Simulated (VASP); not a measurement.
A 63-atom supercell of BN (zinc blende) holds Si on the B site with a neighbouring N vacancy in charge state +1. It is relaxed twice, with the total moment held at 1 and at 3 μB. Method: PBE GGA, VASP's PBE PAW potentials (set 64) (plane waves; VASP). Settings: PREC = Normal, LREAL = Auto, ISYM = 0, NELECT = 251.0, EDIFF = 1E-5, 400 eV cut-off, 1×1×1 Γ-centred mesh, Gaussian smearing of 0.050 eV, potentials B N Si.

The cell is charged, with a uniform compensating background. The supercell is sampled at Γ alone, which is coarse: total energies, pressure and levels can be off, energies of defects by several tenths of an eV.

Which spin state lies lower, and by how much?

The state with 1 μB lies lower, by 2.70 eV.

The cell is a supercell with a defect, built from BN (zinc blende).
